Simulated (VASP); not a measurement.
## ZrN (rock salt): computed properties

The numbers are results of r2SCAN meta-GGA, VASP's PBE PAW potentials (set 64) (plane waves; VASP), not measurements.

| Quantity | Result |
|---|---|
| space group | Fm-3m (225) |
| cell | a = 4.5871 Å, b = 4.5871 Å, c = 4.5871 Å, α = 90.00°, β = 90.00°, γ = 90.00° |
| volume per atom | 12.07 Å³/atom |
| band gap (over mesh and band path) | none (metal, semimetal or under 0.01 eV) |
| density | 7.24 g/cm³ |

Space group Fm-3m (No. 225); a = 4.587 Å, b = 4.587 Å, c = 4.587 Å, α = 90.00°, β = 90.00°, γ = 90.00°

| atom | site | symmetry | x | y | z |
|---|---|---|---|---|---|
| Zr | 4a | m-3m | 0.0000 | 0.0000 | 0.0000 |
| N | 4b | m-3m | 0.5000 | 0.5000 | 0.5000 |
(The calculation used a cell of 2 atoms; values per cell refer to that cell.)

The compound is ZrN in the rock salt structure. It was relaxed first. Symmetry was kept, so distortions that lower it aren't found. The electron count is odd and the run is not spin-polarised, which forces a metal.
